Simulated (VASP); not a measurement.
All values below come from PBE GGA, VASP's PBE PAW potentials (set 64) (plane waves; VASP).

A VASP calculation is set up with these files.

### INCAR
```
ALGO=Fast
EDIFF=1E-5
EDIFFG=-0.03
ENCUT=400
GGA=PE
IBRION=2
ISIF=2
ISMEAR=0
ISPIN=2
ISYM=0
LASPH=.TRUE.
LCHARG=.FALSE.
LORBIT=10
LREAL=Auto
LWAVE=.TRUE.
MAGMOM=63*0.0159
NELECT=253.0
NELM=100
NELMIN=4
NSW=60
NUPDOWN=1
PREC=Normal
SIGMA=0.05
SYSTEM=C32Si31
```

### KPOINTS
```
Automatic mesh
0
Gamma
1 1 1
0 0 0
```

### POSCAR
```
C32Si31
1
    8.7583314356     0.0000000000     0.0000000000
    0.0000000000     8.7583314356    -0.0000000000
   -0.0000000000    -0.0000000000     8.7583314356
Si C
31 32
Direct
  0.5000000000   0.0000000000   0.0000000000
  0.7500000000   0.2500000000   0.0000000000
  0.7500000000   0.0000000000   0.2500000000
  0.0000000000   0.0000000000   0.0000000000
  0.2500000000   0.2500000000   0.0000000000
  0.5000000000   0.5000000000   0.0000000000
  0.7500000000   0.7500000000   0.0000000000
  0.2500000000   0.0000000000   0.2500000000
  0.4972140000   0.2450620000   0.2548990000
  0.7487510000   0.4986100000   0.2517380000
  0.5000000000   0.0000000000   0.5000000000
  0.7530920000   0.2478430000   0.5054840000
  0.7500000000   0.0000000000   0.7500000000
  0.0000000000   0.5000000000   0.0000000000
  0.2500000000   0.7500000000   0.0000000000
  0.0000000000   0.2500000000   0.2500000000
  0.2464360000   0.5025720000   0.2513470000
  0.5009670000   0.7511950000   0.2477850000
  0.0000000000   0.0000000000   0.5000000000
  0.2545540000   0.2490840000   0.5005970000
  0.7472710000   0.7453040000   0.5019940000
  0.2500000000   0.0000000000   0.7500000000
  0.4975690000   0.2508450000   0.7516880000
  0.7485470000   0.4992160000   0.7487720000
  0.0000000000   0.7500000000   0.2500000000
  0.0000000000   0.5000000000   0.5000000000
  0.2498400000   0.7453320000   0.4997760000
  0.0000000000   0.2500000000   0.7500000000
  0.2466570000   0.4957410000   0.7510680000
  0.5000840000   0.7450840000   0.7446970000
  0.0000000000   0.7500000000   0.7500000000
  0.6250000000   0.1250000000   0.1250000000
  0.8750000000   0.3750000000   0.1250000000
  0.8750000000   0.1250000000   0.3750000000
  0.1250000000   0.1250000000   0.1250000000
  0.3750000000   0.3750000000   0.1250000000
  0.6250000000   0.6250000000   0.1250000000
  0.8750000000   0.8750000000   0.1250000000
  0.3750000000   0.1250000000   0.3750000000
  0.6255350000   0.3803590000   0.3795560000
  0.8750000000   0.6250000000   0.3750000000
  0.6250000000   0.1250000000   0.6250000000
  0.8750000000   0.3750000000   0.6250000000
  0.8750000000   0.1250000000   0.8750000000
  0.1250000000   0.6250000000   0.1250000000
  0.3750000000   0.8750000000   0.1250000000
  0.1250000000   0.3750000000   0.3750000000
  0.3762130000   0.6271890000   0.3754630000
  0.6250000000   0.8750000000   0.3750000000
  0.1250000000   0.1250000000   0.6250000000
  0.3763920000   0.3803710000   0.6268990000
  0.6243910000   0.6218400000   0.6294230000
  0.8750000000   0.8750000000   0.6250000000
  0.3750000000   0.1250000000   0.8750000000
  0.6250000000   0.3750000000   0.8750000000
  0.8750000000   0.6250000000   0.8750000000
  0.1250000000   0.8750000000   0.3750000000
  0.1250000000   0.6250000000   0.6250000000
  0.3750000000   0.8750000000   0.6250000000
  0.1250000000   0.3750000000   0.8750000000
  0.3750000000   0.6250000000   0.8750000000
  0.6250000000   0.8750000000   0.8750000000
  0.1250000000   0.8750000000   0.8750000000
```

POTCAR, in this order: Si C (PBE.64 set). Program: vasp_gam.

The resulting files:

### OSZICAR
```
...
RMM:   3    -0.457061399327E+03    0.23640E-02   -0.69169E-02   641   0.617E-01    0.422E-01
RMM:   4    -0.457061867757E+03   -0.46843E-03   -0.19982E-02   642   0.298E-01    0.283E-01
RMM:   5    -0.457062176177E+03   -0.30842E-03   -0.36719E-03   666   0.139E-01    0.154E-01
RMM:   6    -0.457062253035E+03   -0.76857E-04   -0.10153E-03   662   0.722E-02    0.624E-02
RMM:   7    -0.457062285049E+03   -0.32014E-04   -0.23992E-04   660   0.333E-02    0.193E-02
RMM:   8    -0.457062286779E+03   -0.17309E-05   -0.59499E-05   521   0.162E-02
   3 F= -.45706229E+03 E0= -.45706229E+03  d E =-.849477E+00  mag=     1.0000
       N       E                     dE             d eps       ncg     rms          rms(c)
DAV:   1    -0.457274646262E+03   -0.21236E+00   -0.47610E+01   658   0.164E+01    0.180E+00
RMM:   2    -0.457311413021E+03   -0.36767E-01   -0.70659E-01   636   0.206E+00    0.840E-01
RMM:   3    -0.457309258904E+03    0.21541E-02   -0.12751E-01   641   0.819E-01    0.517E-01
RMM:   4    -0.457313484458E+03   -0.42256E-02   -0.41717E-02   649   0.413E-01    0.255E-01
RMM:   5    -0.457314030628E+03   -0.54617E-03   -0.69034E-03   684   0.174E-01    0.160E-01
RMM:   6    -0.457313976709E+03    0.53919E-04   -0.13433E-03   657   0.810E-02    0.739E-02
RMM:   7    -0.457314017824E+03   -0.41115E-04   -0.40847E-04   653   0.436E-02    0.217E-02
RMM:   8    -0.457314015292E+03    0.25318E-05   -0.79350E-05   586   0.210E-02
   4 F= -.45731402E+03 E0= -.45731402E+03  d E =-.251729E+00  mag=     1.0000
       N       E                     dE             d eps       ncg     rms          rms(c)
DAV:   1    -0.457316313124E+03   -0.22953E-02   -0.65821E-01   752   0.194E+00    0.218E-01
RMM:   2    -0.457316813875E+03   -0.50075E-03   -0.94860E-03   636   0.238E-01    0.101E-01
RMM:   3    -0.457316814364E+03   -0.48901E-06   -0.18000E-03   640   0.961E-02    0.665E-02
RMM:   4    -0.457316870758E+03   -0.56394E-04   -0.55039E-04   649   0.476E-02    0.389E-02
RMM:   5    -0.457316877364E+03   -0.66064E-05   -0.10458E-04   595   0.209E-02    0.234E-02
RMM:   6    -0.457316878539E+03   -0.11750E-05   -0.19895E-05   393   0.103E-02
   5 F= -.45731688E+03 E0= -.45731688E+03  d E =-.254592E+00  mag=     1.0000
       N       E                     dE             d eps       ncg     rms          rms(c)
DAV:   1    -0.457398792112E+03   -0.81915E-01   -0.26304E+01   644   0.120E+01    0.133E+00
RMM:   2    -0.457428853952E+03   -0.30062E-01   -0.40407E-01   636   0.158E+00    0.643E-01
RMM:   3    -0.457429281154E+03   -0.42720E-03   -0.62939E-02   641   0.612E-01    0.390E-01
RMM:   4    -0.457430603747E+03   -0.13226E-02   -0.21018E-02   646   0.305E-01    0.186E-01
RMM:   5    -0.457431046393E+03   -0.44265E-03   -0.39707E-03   702   0.131E-01    0.114E-01
RMM:   6    -0.457431089365E+03   -0.42972E-04   -0.61076E-04   671   0.557E-02    0.558E-02
RMM:   7    -0.457431109502E+03   -0.20138E-04   -0.18075E-04   639   0.306E-02    0.138E-02
RMM:   8    -0.457431113064E+03   -0.35616E-05   -0.36613E-05   457   0.150E-02
   6 F= -.45743111E+03 E0= -.45743111E+03  d E =-.114235E+00  mag=     1.0000
       N       E                     dE             d eps       ncg     rms          rms(c)
DAV:   1    -0.457431493937E+03   -0.38443E-03   -0.14459E-01   784   0.888E-01    0.103E-01
RMM:   2    -0.457431671347E+03   -0.17741E-03   -0.22868E-03   636   0.118E-01    0.486E-02
RMM:   3    -0.457431680237E+03   -0.88902E-05   -0.37292E-04   641   0.460E-02    0.313E-02
RMM:   4    -0.457431686480E+03   -0.62427E-05   -0.10750E-04   622   0.221E-02    0.177E-02
RMM:   5    -0.457431688527E+03   -0.20473E-05   -0.21511E-05   404   0.100E-02
   7 F= -.45743169E+03 E0= -.45743169E+03  d E =-.114810E+00  mag=     1.0000
       N       E                     dE             d eps       ncg     rms          rms(c)
DAV:   1    -0.457454556663E+03   -0.22870E-01   -0.63471E+00   680   0.636E+00    0.689E-01
RMM:   2    -0.457459710012E+03   -0.51533E-02   -0.10939E-01   636   0.831E-01    0.321E-01
RMM:   3    -0.457459080710E+03    0.62930E-03   -0.18608E-02   637   0.333E-01    0.186E-01
RMM:   4    -0.457459492063E+03   -0.41135E-03   -0.50243E-03   648   0.160E-01    0.103E-01
RMM:   5    -0.457459600418E+03   -0.10835E-03   -0.93458E-04   684   0.695E-02    0.578E-02
RMM:   6    -0.457459611537E+03   -0.11119E-04   -0.19814E-04   661   0.322E-02    0.267E-02
RMM:   7    -0.457459616559E+03   -0.50221E-05   -0.42608E-05   488   0.154E-02
   8 F= -.45745962E+03 E0= -.45745962E+03  d E =-.279280E-01  mag=     1.0000
       N       E                     dE             d eps       ncg     rms          rms(c)
DAV:   1    -0.457459629328E+03   -0.17792E-04   -0.34229E-03   752   0.148E-01    0.171E-02
RMM:   2    -0.457459630988E+03   -0.16594E-05   -0.55525E-05   514   0.187E-02    0.759E-03
RMM:   3    -0.457459630161E+03    0.82624E-06   -0.91056E-06   379   0.744E-03    0.417E-03
RMM:   4    -0.457459630167E+03   -0.53224E-08   -0.19185E-06   377   0.333E-03
   9 F= -.45745963E+03 E0= -.45745963E+03  d E =-.279416E-01  mag=     1.0000
       N       E                     dE             d eps       ncg     rms          rms(c)
DAV:   1    -0.457466234491E+03   -0.66043E-02   -0.17904E+00   658   0.350E+00    0.366E-01
RMM:   2    -0.457467891816E+03   -0.16573E-02   -0.34328E-02   636   0.468E-01    0.171E-01
RMM:   3    -0.457467670290E+03    0.22153E-03   -0.59038E-03   642   0.182E-01    0.980E-02
RMM:   4    -0.457467661509E+03    0.87812E-05   -0.15253E-03   646   0.886E-02    0.573E-02
RMM:   5    -0.457467724144E+03   -0.62635E-04   -0.34711E-04   691   0.406E-02    0.282E-02
RMM:   6    -0.457467726640E+03   -0.24961E-05   -0.52515E-05   497   0.169E-02
  10 F= -.45746773E+03 E0= -.45746773E+03  d E =-.809647E-02  mag=     1.0000
       N       E                     dE             d eps       ncg     rms          rms(c)
DAV:   1    -0.457467792003E+03   -0.67859E-04   -0.14254E-02   768   0.313E-01    0.325E-02
RMM:   2    -0.457467805259E+03   -0.13256E-04   -0.26444E-04   636   0.413E-02    0.151E-02
RMM:   3    -0.457467803567E+03    0.16919E-05   -0.42348E-05   477   0.157E-02    0.904E-03
RMM:   4    -0.457467803099E+03    0.46745E-06   -0.91499E-06   379   0.730E-03
  11 F= -.45746780E+03 E0= -.45746780E+03  d E =-.817293E-02  mag=     1.0000
       N       E                     dE             d eps       ncg     rms          rms(c)
DAV:   1    -0.457469180364E+03   -0.13768E-02   -0.40647E-01   680   0.170E+00    0.171E-01
RMM:   2    -0.457469165173E+03    0.15191E-04   -0.62930E-03   636   0.200E-01    0.742E-02
RMM:   3    -0.457469048654E+03    0.11652E-03   -0.13868E-03   638   0.838E-02    0.361E-02
RMM:   4    -0.457469072506E+03   -0.23852E-04   -0.32414E-04   649   0.399E-02    0.234E-02
RMM:   5    -0.457469081761E+03   -0.92550E-05   -0.60637E-05   530   0.180E-02
  12 F= -.45746908E+03 E0= -.45746908E+03  d E =-.127866E-02  mag=     1.0000
       N       E                     dE             d eps       ncg     rms          rms(c)
DAV:   1    -0.457469241265E+03   -0.16876E-03   -0.24789E-02   704   0.420E-01    0.412E-02
RMM:   2    -0.457469238679E+03    0.25861E-05   -0.36834E-04   636   0.484E-02    0.172E-02
RMM:   3    -0.457469230722E+03    0.79570E-05   -0.78821E-05   621   0.199E-02    0.861E-03
RMM:   4    -0.457469231689E+03   -0.96667E-06   -0.16698E-05   386   0.908E-03
  13 F= -.45746923E+03 E0= -.45746923E+03  d E =-.142859E-02  mag=     1.0000
       N       E                     dE             d eps       ncg     rms          rms(c)
DAV:   1    -0.457469553439E+03   -0.32272E-03   -0.50718E-02   672   0.602E-01    0.642E-02
RMM:   2    -0.457469588400E+03   -0.34961E-04   -0.98631E-04   637   0.793E-02    0.295E-02
RMM:   3    -0.457469580539E+03    0.78607E-05   -0.17860E-04   637   0.316E-02    0.158E-02
RMM:   4    -0.457469582027E+03   -0.14872E-05   -0.50021E-05   505   0.154E-02
  14 F= -.45746958E+03 E0= -.45746958E+03  d E =-.350338E-03  mag=     1.0000
```

File OUTCAR:
```
------------------------ aborting loop because EDIFF is reached ----------------------------------------
  FORCE on cell =-STRESS in cart. coord.  units (eV):
  Direction    XX          YY          ZZ          XY          YZ          ZX
  --------------------------------------------------------------------------------------
  Total       10.9929558     10.9700104     10.9877200     -0.3137825      0.2332594     -0.2461599
  in kB       26.2156686     26.1609490     26.2031823     -0.7482991      0.5562700     -0.5870346
  external PRESSURE =      26.1932666 kB  Pullay stress =       0.0000000 kB
  volume of cell :      671.84
      direct lattice vectors                 reciprocal lattice vectors
     8.758331436  0.000000000  0.000000000     0.114176999  0.000000000  0.000000000
     0.000000000  8.758331436  0.000000000     0.000000000  0.114176999  0.000000000
     0.000000000  0.000000000  8.758331436     0.000000000  0.000000000  0.114176999
  FREE ENERGIE OF THE ION-ELECTRON SYSTEM (eV)
  ---------------------------------------------------
  free  energy   TOTEN  =      -457.4695820266 eV

  energy  without entropy=     -457.4695820266  energy(sigma->0) =     -457.46958203

 total charge

# of ion       s       p       d       tot
------------------------------------------
    1        0.706   0.979   0.000   1.685
    2        0.701   0.969   0.000   1.670
    3        0.701   0.969   0.000   1.670
    4        0.700   0.970   0.000   1.670
    5        0.701   0.968   0.000   1.669
    6        0.700   0.966   0.000   1.666
    7        0.701   0.968   0.000   1.669
    8        0.701   0.969   0.000   1.670
    9        0.702   0.980   0.000   1.682
   10        0.702   0.980   0.000   1.682
   11        0.700   0.966   0.000   1.666
   12        0.702   0.980   0.000   1.682
   13        0.701   0.968   0.000   1.669
   14        0.706   0.979   0.000   1.686
   15        0.701   0.969   0.000   1.670
   16        0.701   0.969   0.000   1.670
   17        0.701   0.976   0.000   1.677
   18        0.701   0.977   0.000   1.678
   19        0.706   0.979   0.000   1.685
   20        0.701   0.976   0.000   1.677
   21        0.701   0.976   0.000   1.677
   22        0.701   0.969   0.000   1.669
   23        0.701   0.977   0.000   1.678
   24        0.701   0.977   0.000   1.678
   25        0.701   0.969   0.000   1.669
   26        0.700   0.966   0.000   1.666
   27        0.701   0.976   0.000   1.677
   28        0.701   0.969   0.000   1.669
   29        0.701   0.976   0.000   1.677
   30        0.701   0.976   0.000   1.677
   31        0.701   0.969   0.000   1.670
   32        0.835   1.712   0.000   2.547
   33        0.835   1.712   0.000   2.547
   34        0.835   1.712   0.000   2.547
   35        0.832   1.718   0.000   2.550
   36        0.832   1.719   0.000   2.551
   37        0.832   1.719   0.000   2.550
   38        0.832   1.718   0.000   2.550
   39        0.832   1.719   0.000   2.550
   40        0.863   1.631   0.000   2.495
   41        0.832   1.719   0.000   2.551
   42        0.832   1.719   0.000   2.551
   43        0.832   1.719   0.000   2.551
   44        0.832   1.718   0.000   2.549
   45        0.835   1.710   0.000   2.545
   46        0.835   1.710   0.000   2.546
   47        0.832   1.719   0.000   2.551
   48        0.859   1.643   0.000   2.503
   49        0.832   1.719   0.000   2.551
   50        0.835   1.710   0.000   2.546
   51        0.859   1.643   0.000   2.502
   52        0.859   1.643   0.000   2.502
   53        0.835   1.710   0.000   2.545
   54        0.835   1.710   0.000   2.546
   55        0.832   1.720   0.000   2.551
   56        0.835   1.710   0.000   2.545
   57        0.835   1.712   0.000   2.548
   58        0.832   1.719   0.000   2.550
   59        0.832   1.719   0.000   2.550
   60        0.835   1.712   0.000   2.548
   61        0.832   1.719   0.000   2.550
   62        0.835   1.712   0.000   2.548
   63        0.832   1.717   0.000   2.549
--------------------------------------------------
tot         48.516  84.751   0.000 133.267

 magnetization (x)

# of ion       s       p       d       tot
------------------------------------------
    1       -0.000   0.004   0.000   0.003
    2        0.000   0.000   0.000   0.001
    3        0.000   0.000   0.000   0.001
    4       -0.000   0.000   0.000  -0.000
    5       -0.000  -0.000   0.000  -0.001
    6       -0.000   0.000   0.000   0.000
    7       -0.000  -0.000   0.000  -0.001
    8       -0.000  -0.000   0.000  -0.001
    9        0.002   0.007   0.000   0.009
   10        0.002   0.007   0.000   0.009
   11       -0.000   0.000   0.000   0.000
   12        0.002   0.007   0.000   0.009
   13       -0.000  -0.000   0.000  -0.001
   14       -0.000   0.004   0.000   0.003
   15       -0.001  -0.001   0.000  -0.002
   16        0.000   0.000   0.000   0.001
   17       -0.002  -0.003   0.000  -0.005
   18       -0.002  -0.003   0.000  -0.005
...
```
(Selected blocks of OUTCAR.)

**CONTCAR**
```
C32Si31
   1.00000000000000
     8.7583314356000006    0.0000000000000000    0.0000000000000000
     0.0000000000000000    8.7583314356000006    0.0000000000000000
     0.0000000000000000    0.0000000000000000    8.7583314356000006
  Si              C
    31    32
Direct
     0.4997439726513421    0.9997833339311084    0.0001976197559599
     0.7497812079895508    0.2498876603212277    0.0005506664135530
     0.7497972509754676    0.9999475218639368    0.2504697163304030
     0.9999043383852340    0.9997763543614467    0.0003766540960863
     0.2498137345326868    0.2499270684031494    0.0000548185126017
     0.4998224832642218    0.4998439389863101    0.0003741364159350
     0.7497107500093548    0.7499386339267218    0.9999647162816018
     0.2497514468378193    0.9995054200202175    0.2504886565775054
     0.4988737201752114    0.2497393314801065    0.2504583333690173
     0.7499075038310284    0.5008207949137896    0.2503496206074979
     0.4998567310148265    0.9997228978328850    0.5004725074974682
     0.7499102487783748    0.2497610560342163    0.5014422029421776
     0.7497159485096878    0.9993963420198603    0.7504747896468017
     0.9999032982795730    0.4999790938596944    0.0002625240192387
     0.2499482336391332    0.7497862859602530    0.0005545810325168
     0.9997838359679195    0.2499257268036773    0.2504754531267189
     0.2508539494202733    0.4997522114347634    0.2516306660854989
     0.4999369684217367    0.7489305712720418    0.2515944602034507
     0.9999484728667947    0.9997602332831911    0.5005380063433932
     0.2509566178137814    0.2512281637816867    0.5003402912825974
     0.7484199396122373    0.7486419606272495    0.5002534182902703
     0.2500661532112709    0.0000378287539649    0.7502044262583715
     0.4999818978567507    0.2512537916960872    0.7493307466052734
     0.7485718305416386    0.4996113748183906    0.7493304738091792
     0.0001686009431296    0.7499401291037786    0.2504828052721678
     0.9999332038981320    0.4998400102000362    0.5004301116460610
     0.2508896227693861    0.7487528039098108    0.5004224294844459
     0.0002595301792338    0.2498300078281153    0.7505349743674219
     0.2508932603968770    0.4998805720881373    0.7493683849040801
     0.4997410933459898    0.7485295841055559    0.7492270902833738
     0.9995999754068787    0.7497454987417942    0.7502008465093707
     0.6250065039282579    0.1238195302352167    0.1244642352778124
     0.8758465500604729    0.3746855197757432    0.1244394702350571
     0.8758305749316310    0.1238755761521109    0.3752720838133425
     0.1247920740092285    0.1248202234031487    0.1254210681544528
     0.3744167306754144    0.3744800785885890    0.1254070268308332
     0.6251588062981756    0.6253321532403318    0.1253771991788684
     0.8748330275291865    0.8748630177748189    0.1253809718074491
     0.3744043912998143    0.1247417725517232    0.3751664415034877
     0.6398642923283622    0.3598353227313706    0.3604881659494828
     0.8749145710777041    0.6252556639160414    0.3751264555702237
     0.6251564093871709    0.1247885557113261    0.6258748323320603
     0.8750130335910452    0.3744173677795123    0.6259008117317233
     0.8748386251380458    0.1247218813141518    0.8755173825593617
     0.1239542226535758    0.6250121131149776    0.1245544542824773
     0.3746872228453640    0.8757874027767149    0.1245497733638450
     0.1246501962203630    0.3745056383365618    0.3750317682603529
     0.3625632715655420    0.6372142205290561    0.3630247684080615
     0.6251867405428073    0.8750463086526031    0.3750361691353203
     0.1240986755214578    0.1240571766765563    0.6255057307054070
     0.3627276057995680    0.3628486328292753    0.6375572721999981
     0.6369141103719025    0.6367305930510690    0.6374396176934165
     0.8755371711929306    0.8756004054350739    0.6254420337063075
     0.3747717840532346    0.1241306277038317    0.8761415423336442
     0.6252540180368180    0.3744455078467159    0.8756875049275951
     0.8755822410168445    0.6249052479814754    0.8761369615472123
     0.1238941027831931    0.8757961219524178    0.3754651511855837
     0.1247674549057984    0.6251845282770776    0.6257444109381159
     0.3745359107753887    0.8747944683177858    0.6257126692477711
     0.1238954744029905    0.3748734758159472    0.8763657943195875
     0.3744445573914462    0.6251307637550851    0.8755653985722430
     0.6246777177849316    0.8756271097165728    0.8762119800772479
     0.1248491103557987    0.8748437916939072    0.8753207261816400
```

At this cut-off the stress carries a Pulay error, which pulls relaxed volumes low. The cell is charged, with a uniform compensating background. The supercell is sampled at Γ alone, which is coarse: total energies, pressure and levels can be off, energies of defects by several tenths of an eV.

The cell is a supercell with a defect, built from SiC (zinc blende): vac_Si, charge -1. NUPDOWN=1 holds it in a doublet (S = 1/2). The known ground state of this negative silicon vacancy is the high-spin quartet (S = 3/2), which was not run here, so the energy, geometry and moments above are those of the low-spin state.
